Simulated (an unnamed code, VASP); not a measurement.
**Al2Pd (Al-Pd-Al stack, (100) layers): VASP beside the unnamed code**

Wanted: the spread between two codes on one cell, functional and k mesh. The structure shown is the end of the unnamed-code relaxation below.

Program: the unnamed code. Level of theory: plane waves, with VASP 6.6.1 beside it; PBEsol. Results are calculated unless marked as measured.

## Step 1: The starting structure

The cell holds 3 atoms: 2 Al and 1 Pd. Cell: a = 2.781 Å, b = 2.781 Å, c = 31.580 Å, α = 90.0°, β = 90.0°, γ = 90.0°. It derives from Al2Pd. Vacuum lies along c. The height across the vacuum is the one that the program set for its solve, not the one typed.

## Step 2: unnamed code: relaxation, PBEsol

The unnamed code runs on its PAW soft_1 files.

This run makes the geometry at which the two programs are then compared.

input.yaml

```yaml
crystal:
  lattice:
    - [2.75065, 0.0, 0.0]
    - [0.0, 2.75065, 0.0]
    - [0.0, 0.0, 14.89]
  atoms:
    - { symbol: Al, position: [0.0, 0.0, 0.36937542] }
    - { symbol: Pd, position: [0.5, 0.5, 0.5] }
    - { symbol: Al, position: [0.0, 0.0, 0.63062458] }
  periodic: [true, true, false]
kpoints:
  mp_grid: { grid: [10, 10, 1] }
hamiltonian:
  xc: pbesol
  pseudopotentials: { kind: paw, paw: { folder: soft_1 }, xc_functional: pbe }
scf:
  occupations: { method: gaussian, width: 0.1 }
output:
  forces: true
  stress: true
  eigenvalues: true
  write_density: true
  write_potential: true
  elf: true
  volumetric_format: npy
relax:
  adjacent_minimum: "off"
  f_tol: 0.005
  max_steps: 80
  cell: { stress_2d_tol: 0.02 }
```

Launch:

```console
$ dft run input.yaml --threads 4 --pin off --max-ram 12288MiB --backend cpu --events-out ev --progress --plain --runs-dir out
```

Numbers of over 12 decimals in the logs are rounded to 6 here.

The log of the run:

```text
Warning: crystal.periodic: the lattice vector that does not repeat stood 0.000° off the slab's normal, 14.890 Å along it as the deck builds it. The run solves the slab on a vector along the normal, 31.580 Å long, with every atom where it was (on the deck's vector they left 11.00 Å outside them, and the widest stretch free of ions among them is 1.94 Å). A fractional position that the run reports is one of the run's ce [...]
crystal.periodic: the lattice vector that does not repeat stood 0.000° off the slab's normal, 14.890 Å along it as the deck builds it. The run solves the slab on a vector along the normal, 31.580 Å long, with every atom where it was (on the deck's vector they left 11.00 Å outside them, and the widest stretch free of ions among them is 1.94 Å). A fractional position that the run reports is one of the run's cell, which [...]
Engine: dft, aarch64-unknown-linux-gnu
Pseudopotentials: kind: paw
Pseudopotential: Al, paw, valence charge 3, recommended cutoff 420 eV (normal), soft_1/Al.paw
Pseudopotential: Pd, paw, valence charge 18, recommended cutoff 420 eV (normal), soft_1/Pd.paw
Functional definition: PBEsol
  exchange = pbesol_x
  correlation = pbesol_c
Crystal: 3 atoms, lattice volume = 238.937 Å³
Basis set: ecut = 420 eV, 4773 PW (Γ), exchange–correlation on 40×40×432 points (8 copies of the dense FFT grid, shifted against one another)
Bands: 16, of which v1, the nominal top of the filled ones, is band 12 counted from 1 (11 counted from 0)
Symmetry: 16 space group operations
Space group: P4/mmm (ITA 123), of the structure as read, at distance tolerance 6.2e-5 Å
k-points: 21 of 100
Non-local potential: Al, projectors of the file, l = 0: 2, l = 1: 2, l = 2: 1
Non-local potential: Pd, projectors of the file, l = 0: 2, l = 1: 2, l = 2: 2, l = 3: 1
PAW form: soft (Blöchl's): semilocal exchange-correlation on the pseudo side does not see the compensation charge
PAW frozen core: Al, regenerated for the run's functional, and the local potential with it (the file was generated under x = pbe(κ = 0.804, μ = 0.219515), c = pbe(β = 0.066725))
PAW frozen core: Pd, regenerated for the run's functional, and the local potential with it (the file was generated under x = pbe(κ = 0.804, μ = 0.219515), c = pbe(β = 0.066725))
PAW one-centre angular grid: Al, 110 points (default); XC on 64 Gauss nodes
PAW one-centre angular grid: Pd, 590 points (default); XC on 64 Gauss nodes
Initial density: superposition of atomic densities (neutral atoms: chi_scale 0, normalization atom)
Initial wavefunctions: pseudopotential atomic-orbital guess
Functional: x = pbesol(κ = 0.804, μ = 0.123457), c = pbesol(β = 0.046)
SCF iter   1: F=—  HF=-7959.364492 eV  |F-HF|=—  |Δ(HF+E_count)|=         —  Δρ=8.44e-2  dr2=3.06e1  ethr=3.10e-3  ⟨swp⟩=12.8  Hψ=3199  notcnv=0
[...]
Basis set: ecut = 420 eV, 4861 PW (Γ), exchange–correlation on 40×40×432 points (8 copies of the dense FFT grid, shifted against one another)
iter 1 solved again at ethr=3.09e-6 eV; its pass at ethr=3.10e-3 eV (dr2=7.43e-4 eV) is discarded
SCF iter   1: F=—  HF=-7955.866313 eV  |F-HF|=—  |Δ(HF+E_count)|=         —  Δρ=3.36e-4  dr2=7.54e-4  ethr=3.09e-6  ⟨swp⟩=3.1  Hψ=2781  notcnv=0
preconditioner: auto → LDOS  [metal: Δε(μ)=0.067 eV  Ē_g=7.000 eV  σ=0.100 eV  W_gap=0.34  n_scr=18 (ndim 8)  ℏωp=9.5 eV  f_vac=0.734  D(μ)=2.20/eV (n_scr^D=12)  β→1.0]
SCF iter   2: F=—  HF=-7955.866215 eV  |F-HF|=—  |Δ(HF+E_count)|=   9.90e-5  Δρ=1.18e-4  dr2=1.19e-4  ethr=3.09e-6  ⟨swp⟩=1.2  Hψ=352  notcnv=0
SCF iter   3: F=—  HF=-7955.866226 eV  |F-HF|=—  |Δ(HF+E_count)|=   1.14e-5  Δρ=2.73e-5  dr2=6.31e-6  ethr=4.94e-7  ⟨swp⟩=2.7  Hψ=550  notcnv=0
SCF iter   4: F=—  HF=-7955.866254 eV  |F-HF|=—  |Δ(HF+E_count)|=   2.80e-5  Δρ=8.12e-6  dr2=2.70e-7  ethr=2.63e-8  ⟨swp⟩=3.1  Hψ=628  notcnv=0
SCF iter   5: F=—  HF=-7955.866254 eV  |F-HF|=—  |Δ(HF+E_count)|=   1.43e-7  Δρ=4.48e-6  dr2=4.83e-8  ethr=1.13e-9  ⟨swp⟩=3.2  Hψ=712  notcnv=0
SCF iter   6: F=-7955.866254 eV  HF=-7955.866254 eV  |F-HF|=2.89e-9  |Δ(HF+E_count)|=   7.37e-9  Δρ=5.55e-7  dr2=1.32e-9  ethr=4.48e-11  ⟨swp⟩=17.5  Hψ=3490  notcnv=0
SCF 5 converged in 6 iterations: F = -7955.866254 eV  dr2 = 1.32e-9
relax step   5: F+E_penalty+E_count = -7955.86625411 eV  Δ(F+E_penalty+E_count) = -9.671e-5 eV  max|allowed force component| = 2.992e-3 eV/Å  Δτ_max = 0.0054 Å  P = +0.025 N/m  Ω = 243.856 Å³  energy of the carried Pulay correction = -1.823e-4 eV  fix = [c, alpha, beta]  reactions: c +0.000 N/m  (6 SCF iters, dr2 threshold 1.08e-8 eV, accepted)
[...]
relax step   6: F+E_penalty+E_count = -7955.86626437 eV  Δ(F+E_penalty+E_count) = -1.027e-5 eV  max|allowed force component| = 6.351e-4 eV/Å  Δτ_max = 0.0035 Å  P = +0.008 N/m  Ω = 244.270 Å³  energy of the carried Pulay correction = -1.975e-4 eV  fix = [c, alpha, beta]  reactions: c +0.000 N/m  (8 SCF iters, dr2 threshold 8.11e-10 eV, accepted)
[...]
relax step   7: F+E_penalty+E_count = -7955.86647711 eV  Δ(F+E_penalty+E_count) = -2.127e-4 eV  max|allowed force component| = 6.609e-4 eV/Å  Δτ_max = 0.0000 Å  P = +0.010 N/m  Ω = 244.270 Å³  fix = [c, alpha, beta]  reactions: c +0.000 N/m  stress off target by 9.57e-3 N/m on what of the cell is left free  SCF on the basis re-selected at this cell (its energy is not comparable with the rows above)  (6 SCF iters)
basis re-selected at this cell: Δ(F+E_penalty+E_count) = -2.127e-4 eV, ΔP = +0.002 N/m vs the last step (what re-selecting the basis moved, of the pressure what is left beyond the Pulay correction that the steps carried, after the strain that the cell walked since its last selection, with what the two solves' SCF thresholds leave and, on support functions, any second-order correction that the steps lacked; it is no m [...]
SCF converged after 6 iterations
Free energy (F): -7955.866477 eV
Harris-Foulkes:  -7955.866477 eV  (|F-HF|=1.07e-10)
Internal energy: -7955.855298 eV  (E = F + TS)
E sigma→0 (E₀):  -7955.860888 eV
Entropy (-TS):   -0.011179 eV (-3.726 meV/atom)
Fermi energy:    -4.645425 eV
--- Per-component energies (eV) ---
  E_band       = -652.600615
  E_kinetic    = 493.741599
  E_local      = -48004.359661  (includes V_loc(G=0)·N_el)
  E_nonlocal   = 391.776579
  E_hartree    = 23566.315695
  E_xc         = -212.110871
  E_vxc        = -232.988959  (∫ρ·V_xc dr)
  E_paw        = -4658.424793  (= ΣΔE_a)
  E_vpaw       = -433.401857  (= ΣTr[D̂ρ^β])
  E_aug_tail   = 0.000207  (compensation charges beyond the density's cutoff)
  E_ewald      = 20466.865143
  E_core_change = 0.340803  (= ΣΔE_core)
  E_smearing   = -0.011179  (= −TS)
  E_closure    = -0.000000  (closes the sum)
  Σ components = -7955.866477   (vs F -7955.866477, Δ=0.00e0)
--- Forces (eV/Å), atoms counted from 1 ---
  atom   1  Al    -0.00000000     0.00000000     0.00066087
  atom   2  Pd     0.00000000     0.00000000     0.00000000
  atom   3  Al    -0.00000000     0.00000000    -0.00066087
  max |Σ_I F_I| component: 2.02e-28 eV/Å
--- 2D stress c σ (N/m, compression-positive) ---
        0.009572      -0.000000       0.000000
       -0.000000       0.009572       0.000000
        0.000000       0.000000       0.000000
  P = ½ c Tr σ = 0.0096 N/m
--- Band table (eV; the first three rows and the last of 21) ---
  k-point 0: bands = [... 8 lower, -7.6911, -7.6911, -6.8518, -6.6817, -5.3270, -0.8410 (-0.8419°), -0.3515, 0.4738]
  k-point 1: bands = [... 8 lower, -7.9182, -7.6645, -6.8275, -6.7459, -5.0089, -0.6706 (-0.6714°), -0.1487, 0.6554]
  k-point 2: bands = [... 8 lower, -8.3132, -7.5941, -7.1851, -6.4283, -4.3044, -1.1879 (-1.1879°), -0.1532, -0.0177]
  k-point 20: bands = [... 8 lower, -5.6869, -5.4753, -5.4753, -2.5975, -2.3817, -2.3817, -1.8697, -1.6340]
  ° read free of the cell's end (the report's vacuum.weakly_bound_levels)
--- Relaxed structure (6 steps of the walk, 6 accepted, 1 SCFs on fresh bases) ---
  F+E_penalty+E_count = -7955.86647711 eV   max|allowed force component| = 6.609e-4 eV/Å   (the final SCF, on the basis selected at the relaxed cell)
  cell:  # Å, volume = 244.2704 Å³
    - [2.781182, 0, 0]
    - [0, 2.781182, 0]
    - [0, 0, 31.5799999848]
  atoms:
    - { symbol: Al, position: [0, 0, 0.178976] }
    - { symbol: Pd, position: [0.500000, 0.500000, 0.235750] }
    - { symbol: Al, position: [0, 0, 0.292525] }
```

The job ended after 15 s (4 threads of Arm Neoverse V1, shared host; peak memory 0.53 GiB).

## Step 3: VASP: single point, PBEsol

The same cell, functional, mesh and smearing now go to VASP, with its own data sets.

Lines of VASP's logs that name or quote its potential files are left out.

INCAR

```
  PREC = Accurate
  ENCUT = 520
  EDIFF = 1E-7
  ISMEAR = 0
  SIGMA = 0.1
  LREAL = False
  LASPH = True
  NELM = 60
  ALGO = Fast
  ISIF = 2
  LWAVE = False
  LCHARG = True
  LDIPOL = True
  IDIPOL = 3
  DIPOL = 0.5 0.5 0.236
  GGA = PS
  LELF = True
  LVHAR = True
  LVACPOTAV = True
  NBANDS = 15
```

POSCAR

```
Al2Pd
1.0
    2.7811818465      0.0000000000      0.0000000000
    0.0000000000      2.7811818465      0.0000000000
    0.0000000000      0.0000000000     31.5799999848
Al Pd
2 1
Direct
    0.0000000000      0.0000000000      0.1789762757
    0.0000000000      0.0000000000      0.2925246745
    0.5000000000      0.5000000000      0.2357504751
```

KPOINTS

```
regular mesh
0
Gamma
  10 10 1
```

Potentials, in the order of the species: Al and Pd (PBE family, release 64).

Launch:

```console
$ mpirun -np 1 vasp_std > vasp.out
```

The log of the run:

```text
[banner, memory and clock lines left out]
POSCAR found type information on POSCAR AlPd
 POSCAR found :  2 types and       3 ions
|                                                                             |
|                                                                             |
|     You enforced a specific xc type in the INCAR file but a different       |
|     [... a line on the potential file left out ...]
|     I HOPE YOU KNOW WHAT YOU ARE DOING!                                     |
|                                                                             |

 LDA part: xc-table for (Slater+PW92), standard interpolation
 POSCAR, INCAR and KPOINTS ok, starting setup
 FFT: planning ... GRIDC
 FFT: planning ... GRID_SOFT
 FFT: planning ... GRID
 WAVECAR not read
 entering main loop
N       E                     dE             d eps       ncg     rms          rms(c)
DAV:   1     0.885457992666E+02    0.88546E+02   -0.50043E+03   630   0.749E+02
DAV:   2    -0.106344491611E+02   -0.99180E+02   -0.91067E+02   913   0.147E+02
DAV:   3    -0.148816465407E+02   -0.42472E+01   -0.41869E+01   840   0.358E+01
DAV:   4    -0.149521670464E+02   -0.70521E-01   -0.70477E-01   924   0.533E+00
DAV:   5    -0.149547993780E+02   -0.26323E-02   -0.26322E-02  1005   0.840E-01    0.974E+00
RMM:   6    -0.143866774670E+02    0.56812E+00   -0.12851E+00   674   0.793E+00    0.443E+00
RMM:   7    -0.143362846860E+02    0.50393E-01   -0.27611E-01   765   0.294E+00    0.253E+00
RMM:   8    -0.142182354218E+02    0.11805E+00   -0.28261E-01   692   0.358E+00    0.517E-01
RMM:   9    -0.142134486419E+02    0.47868E-02   -0.17280E-02   749   0.920E-01    0.129E-01
RMM:  10    -0.142139235823E+02   -0.47494E-03   -0.16511E-03   789   0.250E-01    0.883E-02
RMM:  11    -0.142143754707E+02   -0.45189E-03   -0.55817E-04   779   0.140E-01    0.314E-02
RMM:  12    -0.142146774618E+02   -0.30199E-03   -0.25774E-04   800   0.769E-02    0.214E-02
RMM:  13    -0.142153038994E+02   -0.62644E-03   -0.31314E-04   795   0.610E-02    0.151E-02
RMM:  14    -0.142154522458E+02   -0.14835E-03   -0.33832E-05   813   0.316E-02    0.723E-03
[...]
RMM:  19    -0.142158007560E+02    0.40319E-06   -0.10846E-07   569   0.173E-03    0.261E-03
RMM:  20    -0.142158145025E+02   -0.13747E-04   -0.40695E-07   624   0.164E-03    0.112E-03
RMM:  21    -0.142158151011E+02   -0.59852E-06   -0.97538E-08   585   0.100E-03    0.506E-04
RMM:  22    -0.142158180873E+02   -0.29862E-05   -0.67139E-08   536   0.788E-04    0.515E-04
RMM:  23    -0.142158190248E+02   -0.93757E-06   -0.28553E-08   482   0.651E-04    0.476E-04
RMM:  24    -0.142158193265E+02   -0.30163E-06   -0.34996E-09   352   0.480E-04    0.188E-04
RMM:  25    -0.142158195081E+02   -0.18168E-06   -0.26107E-09   349   0.422E-04    0.802E-05
RMM:  26    -0.142158195479E+02   -0.39739E-07   -0.10014E-09   301   0.397E-04
   1 F= -.14215820E+02 E0= -.14210263E+02  d E =-.111141E-01
```

Hardware: 1 MPI rank of an x86-64 processor (model not recorded), shared host.

From OUTCAR (step 3):

```text
 ion  position               nearest neighbor table
   1  0.000  0.000  0.179-   3 2.66   3 2.66   3 2.66   3 2.66
   2  0.000  0.000  0.293-   3 2.66   3 2.66   3 2.66   3 2.66
   3  0.500  0.500  0.236-   1 2.66   1 2.66   1 2.66   1 2.66   2 2.66   2 2.66   2 2.66   2 2.66

----------------------------------------------------------------------------------------

  volume of cell :     244.2704

  direct lattice vectors                    reciprocal lattice vectors
     2.781181846  0.000000000  0.000000000     0.359559373  0.000000000  0.000000000
     0.000000000  2.781181846  0.000000000     0.000000000  0.359559373  0.000000000
     0.000000000  0.000000000 31.579999985     0.000000000  0.000000000  0.031665611

 Following reciprocal coordinates:
            Coordinates               Weight
  0.000000  0.000000  0.000000      1.000000
  0.100000  0.000000  0.000000      4.000000
  0.200000  0.000000  0.000000      4.000000
  0.300000  0.000000  0.000000      4.000000
  0.400000  0.000000  0.000000      4.000000
  0.500000  0.000000  0.000000      2.000000
  0.100000  0.100000  0.000000      4.000000
  0.200000  0.100000  0.000000      8.000000
  0.300000  0.100000  0.000000      8.000000
  0.400000  0.100000  0.000000      8.000000
  0.500000  0.100000  0.000000      4.000000
  0.200000  0.200000  0.000000      4.000000
  0.300000  0.200000  0.000000      8.000000
  0.400000  0.200000  0.000000      8.000000
  0.500000  0.200000  0.000000      4.000000
  0.300000  0.300000  0.000000      4.000000
  0.400000  0.300000  0.000000      8.000000
  0.500000  0.300000  0.000000      4.000000
  0.400000  0.400000  0.000000      4.000000
  0.500000  0.400000  0.000000      4.000000
  0.500000  0.500000  0.000000      1.000000
[...]
3      -6.8721      2.00000
      4      -6.2721      2.00000
      5      -5.8739      2.00000
      6      -5.0061      2.00000
      7      -4.8908      2.00000
      8      -3.0333      2.00000
      9      -0.8235      0.00000
     10      -0.5474      0.00000
     11       1.2073      0.00000
     12       3.4985      0.00000
     13       4.3135      0.00000
     14       4.6278      0.00000
     15       4.7750      0.00000

 k-point    10 :       0.4000    0.1000    0.0000
  band No.  band energies     occupation
      1      -8.6709      2.00000
      2      -8.5510      2.00000
      3      -6.7258      2.00000
      4      -6.3239      2.00000
      5      -5.7424      2.00000
      6      -5.1057      2.00000
      7      -4.5747      2.00000
      8      -2.0983      1.90576
      9      -1.9726      0.91637
     10      -1.8731      0.13071
     11       1.7512      0.00000
     12       2.5457      0.00000
     13       4.6501      0.00000
     14       5.2215      0.00000
     15       5.6754      0.00000

 k-point    11 :       0.5000    0.1000    0.0000
  band No.  band energies     occupation
      1      -8.4749      2.00000
      2      -7.6697      2.00000
      3      -7.2026      2.00000
      4      -6.3741      2.00000
      5      -5.5872      2.00000
      6      -5.2210      2.00000
      7      -4.1928      2.00000
      8      -2.7826      2.00000
      9      -2.3887      2.00000
     10      -1.3372      0.00000
     11       1.3727      0.00000
     12       3.1408      0.00000
     13       3.4462      0.00000
     14       5.4151      0.00000
     15       6.9333      0.00000

 k-point    12 :       0.2000    0.2000    0.0000
  band No.  band energies     occupation
      1     -10.2062      2.00000
      2      -8.9213      2.00000
      3      -6.7199      2.00000
      4      -6.5314      2.00000
      5      -5.8628      2.00000
      6      -5.0933      2.00000
      7      -5.0321      2.00000
      8      -3.2313      2.00000
      9      -0.5826      0.00000
     10       1.3822      0.00000
     11       2.6006      0.00000
     12       3.1277      0.00000
     13       3.5621      0.00000
     14       3.9108      0.00000
     15       4.3774      0.00000

------------------------ aborting loop because EDIFF is reached ----------------------------------------

 vacuum level on the upper side and lower side of the slab       (xc-potential included)        -0.121        -0.118

  FORCE on cell =-STRESS in cart. coord.  units (eV):
  Direction    XX          YY          ZZ          XY          YZ          ZX
  --------------------------------------------------------------------------------------
  augment    71.62686    71.62686    71.44482    -0.00000     0.00000     0.00000
  -------------------------------------------------------------------------------------
  Total        0.0185515      0.0185515      0.0178486      0.0000000      0.0000000     -0.0000000
  in kB        0.1216796      0.1216796      0.1170698      0.0000000      0.0000000     -0.0000000
  external PRESSURE =       0.1201430 kB  Pullay stress =       0.0000000 kB

 VOLUME and BASIS-vectors are now :
 -----------------------------------------------------------------------------
  energy-cutoff  :      520.00
  volume of cell :      244.27
      direct lattice vectors                 reciprocal lattice vectors
     2.781181846  0.000000000  0.000000000     0.359559373  0.000000000  0.000000000
     0.000000000  2.781181846  0.000000000     0.000000000  0.359559373  0.000000000
     0.000000000  0.000000000 31.579999985     0.000000000  0.000000000  0.031665611

 POSITION                                       TOTAL-FORCE (eV/Angst)
 -----------------------------------------------------------------------------------
      0.00000      0.00000      5.65207         0.000000     -0.000000     -0.007771
      0.00000      0.00000      9.23793         0.000000     -0.000000      0.007771
      1.39059      1.39059      7.44500         0.000000      0.000000      0.000000
 -----------------------------------------------------------------------------------
    total drift:                               -0.000000     -0.000000      0.000034

  FREE ENERGIE OF THE ION-ELECTRON SYSTEM (eV)
  ---------------------------------------------------
  free  energy   TOTEN  =       -14.2158195479 eV

  energy  without entropy=      -14.2047054960  energy(sigma->0) =      -14.21026252

 vacuum level on the upper side and lower side of the slab         2.667         2.667

[... 9 further parts left out ...]
```

The run ends at a pressure of 0.01 GPa, with forces up to 0.0078 eV/Å.

## Step 4: Differences

Known differences besides the potentials themselves: the unnamed code cuts the interaction across the vacuum, VASP repeats the sheet with a dipole correction (LDIPOL); the data sets hold 24 valence electrons in the unnamed code (on its PAW soft_1 files) and 16 in VASP; the cutoff is 420 eV in the unnamed code and 520 eV in VASP; the unnamed code makes its cores anew for this functional, VASP keeps those of its PBE data sets. Total energies have different zeros and are not compared.

The largest component of a force difference here is 8 meV/Å. Where the cell holds vacuum, a pressure given here is an average over it and none of the material.

## Step 5: Outcome

```
r.m.s. force difference (single point, PBEsol) : 4.0 meV/Å
```

What this shows: The r.m.s. force difference is 4.0 meV/Å (single point, PBEsol), within the 12 meV/Å picked in this series as the mark of a large difference. The data sets hold unlike numbers of valence electrons (24 in the unnamed code and 16 in VASP), so part of the differences may come from the potentials. Such differences can come from data sets, numerical settings and the points named under the comparisons, not from the functional's error against experiment.

[Lines on the potential files, build, host, timing and source positions are cut from VASP's logs without a mark.]

[Logs are printed without paths, hosts, clocks, repeated set-up lines and the standing remarks that a program may print on its own settings, such as how far it seeks lower states.]

[Hosts, paths, dates, database ids (printed as entryN), source tags and the programs' standing remarks are cut or masked in the printed files.]

[VASP runs that did not converge can be left out without a line of their own.]
